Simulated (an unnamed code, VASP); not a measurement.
# PtC in two plane-wave programs, part 2 of 2

Wanted: the spread between two codes on one cell, functional and k mesh. The cell is generated by rule, not measured, and may not be a known phase. The cell is taken from a series of runs on this material, whose earlier steps may have relaxed, scaled, displaced or heated it; both programs get it as it stands.

VASP 6.6.1 and the unnamed code.

So far: Set-up; the unnamed code: zone-centre phonons, PBEsol.

## (3) VASP: zone-centre phonons, PBEsol

Level of this step: PBEsol; plane waves and PAW (Pt, C); invented cell (VASP).

The same cell, functional, mesh and smearing now go to VASP, with its own data sets.

Lines of VASP's logs that name or quote its potential files are left out.

Contents of INCAR:

```
SYSTEM = PtC
PREC = Accurate
ENCUT = 600
EDIFF = 1E-08
NELM = 120
ISMEAR = 1
SIGMA = 0.15
LREAL = .FALSE.
ALGO = Normal
GGA = PS
NBANDS = 13
LASPH = .TRUE.
LORBIT = 11
LWAVE = .FALSE.
LCHARG = .FALSE.
ISIF = 2
IBRION = 8
GGA_COMPAT = .FALSE.
KPAR = 2
```

Contents of POSCAR:

```
PtC
1.0
    2.7712460625      0.0000000000      0.0000000000
    0.0000000000      2.7712460625      0.0000000000
    0.0000000000      0.0000000000      2.7712460625
Pt C
1 1
Direct
    0.0000000000      0.0000000000      0.0000000000
    0.5000000000      0.5000000000      0.5000000000
```

Contents of KPOINTS:

```
Automatic mesh
0
Gamma
16 16 16
0 0 0
```

The projector-augmented-wave data sets are Pt and C (PBE family, release 64).

The run is started by

```
$ mpirun -np 2 vasp_std
```

Numbers of over 12 decimals in the logs are rounded to 6 here.

Log:

```text
[banner, memory and clock lines left out]
running    2 mpi-ranks, on    1 nodes
 distrk:  each k-point on    1 cores,    2 groups
 distr:  one band on    1 cores,    1 groups

 POSCAR found type information on POSCAR PtC
 POSCAR found :  2 types and       2 ions
|                                                                             |
|               ----> ADVICE to this user running VASP <----                  |
|                                                                             |
|     You enforced a specific xc type in the INCAR file but a different       |
|     [... a line on the potential file left out ...]
|     I HOPE YOU KNOW WHAT YOU ARE DOING!                                     |
|                                                                             |

 LDA part: xc-table for (Slater+PW92), standard interpolation
 POSCAR, INCAR and KPOINTS ok, starting setup
 FFT: planning ... GRIDC
 FFT: planning ... GRID_SOFT
 FFT: planning ... GRID
 WAVECAR not read
 entering main loop
       N       E                     dE             d eps       ncg     rms          rms(c)
DAV:   1     0.603288297652E+02    0.60329E+02   -0.78417E+03  4330   0.114E+03
DAV:   2    -0.124999016605E+02   -0.72829E+02   -0.67029E+02  5155   0.220E+02
DAV:   3    -0.143280935382E+02   -0.18282E+01   -0.18057E+01  4965   0.340E+01
DAV:   4    -0.143359992983E+02   -0.79058E-02   -0.79046E-02  4975   0.260E+00
DAV:   5    -0.143360512838E+02   -0.51985E-04   -0.51986E-04  5075   0.213E-01    0.193E+01
DAV:   6    -0.135677564439E+02    0.76829E+00   -0.15549E+01  4951   0.288E+01    0.153E+01
DAV:   7    -0.127947658591E+02    0.77299E+00   -0.25685E+00  4775   0.126E+01    0.759E+00
DAV:   8    -0.127797959556E+02    0.14970E-01   -0.12223E-01  4540   0.266E+00    0.146E+00
DAV:   9    -0.127710606586E+02    0.87353E-02   -0.21650E-02  4753   0.112E+00    0.507E-01
DAV:  10    -0.127706084534E+02    0.45221E-03   -0.19860E-03  4745   0.356E-01    0.901E-02
DAV:  11    -0.127704553302E+02    0.15312E-03   -0.75026E-04  5011   0.200E-01    0.178E-02
DAV:  12    -0.127704534430E+02    0.18872E-05   -0.50323E-05  4865   0.566E-02    0.149E-02
DAV:  13    -0.127704528249E+02    0.61806E-06   -0.18443E-06  4795   0.115E-02    0.651E-03
DAV:  14    -0.127704526153E+02    0.20963E-06   -0.26878E-07  4830   0.409E-03    0.494E-04
DAV:  15    -0.127704526136E+02    0.16904E-08   -0.68003E-09  2700   0.758E-04
   1 F= -.12770453E+02 E0= -.12771108E+02  d E =0.196570E-02
 Linear response reoptimize wavefunctions to high precision
DAV:   1    -0.127704526143E+02   -0.72293E-09   -0.14494E-09  3789   0.298E-04
DAV:   2    -0.127704526143E+02    0.47748E-11   -0.82384E-11  2480   0.786E-05
 Linear response DOF=           2
 Linear response progress:
  Degree of freedom:   1/  2
       N       E                     dE             d eps       ncg     rms          rms(c)
RMM:   1    -0.243223398033E+00   -0.24322E+00   -0.23173E-01 17639   0.345E+00
RMM:   2    -0.239350616601E+00    0.38728E-02   -0.51305E-03 16076   0.486E-01    0.112E-01
RMM:   3    -0.239097854545E+00    0.25276E-03   -0.28405E-04 17432   0.108E-01    0.603E-02
RMM:   4    -0.239141759280E+00   -0.43905E-04   -0.27123E-04 17879   0.947E-02    0.163E-02
RMM:   5    -0.239169419468E+00   -0.27660E-04   -0.72030E-06 17492   0.199E-02    0.565E-03
RMM:   6    -0.239171579790E+00   -0.21603E-05   -0.62327E-07 18459   0.497E-03    0.175E-03
RMM:   7    -0.239166876423E+00    0.47034E-05   -0.55014E-08 18476   0.155E-03    0.928E-04
RMM:   8    -0.239157297600E+00    0.95788E-05   -0.42234E-08 17926   0.134E-03    0.128E-04
RMM:   9    -0.239155328436E+00    0.19692E-05    0.59417E-09 18887   0.210E-04    0.335E-05
RMM:  10    -0.239154979021E+00    0.34941E-06   -0.10358E-09 18552   0.638E-05    0.835E-06
RMM:  11    -0.239155008339E+00   -0.29317E-07    0.18438E-09 19736   0.259E-05    0.167E-06
RMM:  12    -0.239155010174E+00   -0.18350E-08    0.86463E-10 18749   0.187E-05    0.562E-07
 first order change of Fermi-energy   0.14922E-02
 force on displaced ion       1 direction 1 :   3.063  -0.000   0.000
 Linear response progress:
  Degree of freedom:   2/  2
       N       E                     dE             d eps       ncg     rms          rms(c)
RMM:   1    -0.102261230842E+00   -0.10226E+00    0.30661E-02 21896   0.180E+00
RMM:   2    -0.100263895380E+00    0.19973E-02   -0.14238E-03 16312   0.297E-01    0.913E-02
RMM:   3    -0.100101890515E+00    0.16200E-03   -0.98715E-05 17018   0.627E-02    0.496E-02
RMM:   4    -0.100058436744E+00    0.43454E-04   -0.71770E-05 16979   0.508E-02    0.860E-03
RMM:   5    -0.100068504190E+00   -0.10067E-04   -0.20555E-06 17199   0.107E-02    0.915E-04
RMM:   6    -0.100072880364E+00   -0.43762E-05   -0.35810E-09 17381   0.114E-03    0.566E-04
RMM:   7    -0.100074995585E+00   -0.21152E-05   -0.14586E-08 17202   0.438E-04    0.225E-04
RMM:   8    -0.100076029193E+00   -0.10336E-05   -0.14921E-09 17447   0.176E-04    0.619E-05
RMM:   9    -0.100075777745E+00    0.25145E-06   -0.59318E-09 17855   0.612E-05    0.666E-06
RMM:  10    -0.100075762479E+00    0.15266E-07   -0.13623E-08 18582   0.186E-05    0.242E-06
RMM:  11    -0.100075760647E+00    0.18319E-08    0.83972E-10 15798   0.127E-05    0.624E-07
 first order change of Fermi-energy  -0.34269E-03
 force on displaced ion       2 direction 1 :   3.060  -0.000   0.000
 Linear response finished
```

OUTCAR, selected parts (step 3):

```text
ion  position               nearest neighbor table
   1  0.000  0.000  0.000-   2 2.40   2 2.40   2 2.40   2 2.40   2 2.40   2 2.40   2 2.40   2 2.40

  LATTYP: Found a simple cubic cell.
 ALAT       =     2.7712460625

 Subroutine GETGRP returns: Found 48 space group operations
 (whereof 48 operations were pure point group operations)

The static configuration has the point symmetry O_h .

 Found    165 irreducible k-points:

   k-points           NKPTS =    165   k-points in BZ     NKDIM =    165   number of bands    NBANDS=     13

   dimension x,y,z NGX =    24 NGY =   24 NGZ =   24
   dimension x,y,z NGXF=    48 NGYF=   48 NGZF=   48

   ENCUT  =  600.0 eV  44.10 Ry    6.64 a.u.   5.53  5.53  5.53*2*pi/ulx,y,z

   NELECT =      14.0000    total number of electrons

 k-points in reciprocal lattice and weights: Automatic mesh
   0.00000000  0.00000000  0.00000000       0.000
   0.06250000  0.00000000  0.00000000       0.001
   0.12500000  0.00000000  0.00000000       0.001
   0.18750000  0.00000000  0.00000000       0.001
   0.25000000  0.00000000  0.00000000       0.001
   0.31250000  0.00000000  0.00000000       0.001
   0.37500000  0.00000000  0.00000000       0.001
   0.43750000  0.00000000  0.00000000       0.001
   0.50000000  0.00000000  0.00000000       0.001
[...]
0.50000000  0.50000000  0.43750000       0.001
   0.50000000  0.50000000  0.50000000       0.000

 average (electrostatic) potential at core
       1 -63.5570       2 -45.4571

  Total       -0.0032083     -0.0032083     -0.0032083     -0.0000000     -0.0000000      0.0000000
  in kB       -0.2415227     -0.2415227     -0.2415227     -0.0000000     -0.0000000      0.0000000
  external PRESSURE =      -0.2415227 kB  Pullay stress =       0.0000000 kB

  energy-cutoff  :      600.00
  volume of cell :       21.28
      direct lattice vectors                 reciprocal lattice vectors
     2.771246062  0.000000000  0.000000000     0.360848505  0.000000000  0.000000000
     0.000000000  2.771246062  0.000000000     0.000000000  0.360848505  0.000000000
     0.000000000  0.000000000  2.771246062     0.000000000  0.000000000  0.360848505

 POSITION                                       TOTAL-FORCE (eV/Angst)
 -----------------------------------------------------------------------------------
      0.00000      0.00000      0.00000         0.000000      0.000000      0.000000
      1.38562      1.38562      1.38562         0.000000      0.000000      0.000000
 -----------------------------------------------------------------------------------
    total drift:                                0.000000      0.000000     -0.000000

 Eigenvectors and eigenvalues of the dynamical matrix
 ----------------------------------------------------

   1 f  =    0.000925 THz     0.005810 2PiTHz    0.030845 cm-1     0.003824 meV
             X         Y         Z           dx          dy          dz
      0.000000  0.000000  0.000000    -0.056544    0.492191    0.834565
      1.385623  1.385623  1.385623    -0.014037    0.122188    0.207183

   2 f  =    0.000925 THz     0.005810 2PiTHz    0.030845 cm-1     0.003824 meV
             X         Y         Z           dx          dy          dz
      0.000000  0.000000  0.000000     0.902518   -0.277335    0.224709
      1.385623  1.385623  1.385623     0.224053   -0.068849    0.055785

   3 f  =    0.000925 THz     0.005810 2PiTHz    0.030845 cm-1     0.003824 meV
             X         Y         Z           dx          dy          dz
      0.000000  0.000000  0.000000    -0.352437   -0.789165    0.441538
      1.385623  1.385623  1.385623    -0.087493   -0.195912    0.109613

   4 f/i=    8.130088 THz    51.082850 2PiTHz  271.190550 cm-1    33.623328 meV
             X         Y         Z           dx          dy          dz
      0.000000  0.000000  0.000000     0.240939   -0.000000    0.000000
      1.385623  1.385623  1.385623    -0.970540   -0.000000   -0.000000

   5 f/i=    8.130088 THz    51.082850 2PiTHz  271.190550 cm-1    33.623328 meV
             X         Y         Z           dx          dy          dz
      0.000000  0.000000  0.000000     0.000000   -0.240939   -0.000000
      1.385623  1.385623  1.385623    -0.000000    0.970540   -0.000000

   6 f/i=    8.130088 THz    51.082850 2PiTHz  271.190550 cm-1    33.623328 meV
             X         Y         Z           dx          dy          dz
      0.000000  0.000000  0.000000     0.000000    0.000000   -0.240939
      1.385623  1.385623  1.385623    -0.000000    0.000000    0.970540

 ELASTIC MODULI CONTR FROM IONIC RELAXATION (kBar)
 Direction    XX          YY          ZZ          XY          YZ          ZX
 --------------------------------------------------------------------------------
 XX           0.0000      0.0000      0.0000      0.0000      0.0000      0.0000
 YY           0.0000      0.0000      0.0000      0.0000      0.0000      0.0000
 ZZ           0.0000      0.0000      0.0000      0.0000      0.0000      0.0000
 XY           0.0000      0.0000      0.0000      0.0000      0.0000      0.0000
 YZ           0.0000      0.0000      0.0000      0.0000      0.0000      0.0000
 ZX           0.0000      0.0000      0.0000      0.0000      0.0000      0.0000
 --------------------------------------------------------------------------------
```

## (4) Differences

Known differences besides the potentials themselves: VASP's run holds the zone centre alone; the data sets hold 22 valence electrons in the unnamed code (on its default PAW (the set named soft_2) files) and 14 in VASP; the cutoff is 420 eV in the unnamed code and 600 eV in VASP; the unnamed code makes its cores anew for this functional, VASP keeps those of its PBE data sets. Total energies have different zeros and are not compared.

Compared:

```
                                                   quantity  unnamed   VASP  difference
optical mode 1 to 3 (imaginary, printed as negative) (cm⁻¹)  -273.8  -271.2        -2.6
```

Modes are paired by rising frequency, not by their patterns, so a pair may set unlike modes beside each other; they are those without the splitting of longitudinal modes.

## (5) Results

```
r.m.s. difference of the optical zone-centre modes, each program's sorted by frequency (zone-centre phonons, PBEsol) : 2.6 cm⁻¹
```

**Reading.** The r.m.s. difference of the optical zone-centre modes, each program's sorted by frequency is 2.6 cm⁻¹ (zone-centre phonons, PBEsol). The data sets hold unlike numbers of valence electrons (22 in the unnamed code and 14 in VASP), so part of the differences may come from the potentials. Such differences can come from data sets, numerical settings and the points named under the comparisons, not from the functional's error against experiment.

[Lines on the potential files, build, host, timing and source positions are cut from VASP's logs without a mark.]

[Logs are printed without paths, hosts, clocks, repeated set-up lines and the standing remarks that a program may print on its own settings, such as how far it seeks lower states.]

[Hosts, paths, dates, database ids (printed as entryN), source tags and the programs' standing remarks are cut or masked in the printed files.]

[VASP runs that did not converge can be left out without a line of their own.]
